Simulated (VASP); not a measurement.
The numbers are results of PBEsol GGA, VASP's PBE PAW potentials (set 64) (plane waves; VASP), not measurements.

Input for VASP

### INCAR
```
ALGO = Normal
EDIFF = 1E-6
EDIFFG = -0.02
ENCUT = 500
GGA = PS
IBRION = 2
ISIF = 3
ISMEAR = 1
LASPH = T
LCHARG = F
LMAXMIX = 6
LREAL = F
LWAVE = F
NELM = 100
NSW = 40
PREC = Accurate
PSTRESS = 100
SIGMA = 0.1
SYSTEM = Cu3Au
```

POSCAR:
```
Cu3Au
1
    3.6529761111    -0.0000000000     0.0000000000
    0.0000000000     3.6529761111    -0.0000000000
    0.0000000000     0.0000000000     3.6529761111
Cu Au
3 1
Direct
  0.0000000000   0.5000000000   0.5000000000
  0.5000000000   0.0000000000   0.5000000000
  0.5000000000   0.5000000000   0.0000000000
  0.0000000000   0.0000000000   0.0000000000
```

**KPOINTS**
```
Automatic mesh
0
Gamma
8 8 8
0 0 0
```

POTCAR, in this order: Cu Au (PBE.64 set). Program: vasp_std.

The run wrote:

**OSZICAR**
```
       N       E                     dE             d eps       ncg     rms          rms(c)
DAV:   1     0.349310222361E+03    0.34931E+03   -0.20036E+04  1884   0.270E+03
DAV:   2     0.124384936842E+02   -0.33687E+03   -0.32732E+03  1826   0.443E+02
DAV:   3    -0.192537036033E+02   -0.31692E+02   -0.30575E+02  2184   0.177E+02
DAV:   4    -0.202447329387E+02   -0.99103E+00   -0.98237E+00  2488   0.350E+01
DAV:   5    -0.202618857355E+02   -0.17153E-01   -0.16978E-01  2656   0.344E+00    0.185E+01
DAV:   6    -0.182224336502E+02    0.20395E+01   -0.31003E+01  2044   0.129E+02    0.773E+00
DAV:   7    -0.170116914070E+02    0.12107E+01   -0.80950E+00  2268   0.938E+01    0.582E+00
DAV:   8    -0.169853483879E+02    0.26343E-01   -0.54281E-01  2614   0.994E+00    0.365E+00
DAV:   9    -0.169826391242E+02    0.27093E-02   -0.34960E-01  2794   0.143E+01    0.210E+00
DAV:  10    -0.169507708262E+02    0.31868E-01   -0.15504E-01  2946   0.105E+01    0.178E-01
DAV:  11    -0.169516749899E+02   -0.90416E-03   -0.12181E-02  2606   0.126E+00    0.202E-01
DAV:  12    -0.169515532719E+02    0.12172E-03   -0.33318E-04  2706   0.228E-01    0.629E-02
DAV:  13    -0.169515350850E+02    0.18187E-04   -0.13249E-04  2808   0.141E-01    0.604E-03
DAV:  14    -0.169515348934E+02    0.19156E-06   -0.10459E-05  1984   0.488E-02    0.632E-03
DAV:  15    -0.169515349930E+02   -0.99561E-07   -0.21222E-07  1016   0.842E-03
   1 F= -.13909040E+02 E0= -.13907668E+02  d E =-.139090E+02
```

OUTCAR:
```
------------------------ aborting loop because EDIFF is reached ----------------------------------------
  FORCE on cell =-STRESS in cart. coord.  units (eV):
  Direction    XX          YY          ZZ          XY          YZ          ZX
  --------------------------------------------------------------------------------------
  Total        3.0536036      3.0536036      3.0536036      0.0000000     -0.0000000     -0.0000000
  in kB      100.3651042    100.3651042    100.3651042      0.0000000     -0.0000000     -0.0000000
  external PRESSURE =       0.3651042 kB  Pullay stress =     100.0000000 kB
  volume of cell :       48.75
      direct lattice vectors                 reciprocal lattice vectors
     3.652976111  0.000000000  0.000000000     0.273749395  0.000000000  0.000000000
     0.000000000  3.652976111  0.000000000     0.000000000  0.273749395  0.000000000
     0.000000000  0.000000000  3.652976111     0.000000000  0.000000000  0.273749395
  FREE ENERGIE OF THE ION-ELECTRON SYSTEM (eV)
  ---------------------------------------------------
  free  energy   TOTEN  =       -16.9515349930 eV

  energy  without entropy=      -16.9474212579  energy(sigma->0) =      -16.95016375
  enthalpy is  TOTEN    =       -13.9090397073 eV   P V=        3.0424952857

 reached required accuracy - stopping structural energy minimisation
```
(Selected blocks of OUTCAR.)

The compound is Cu3Au in the L1_2 structure. It was relaxed first under an external pressure of 10 GPa.
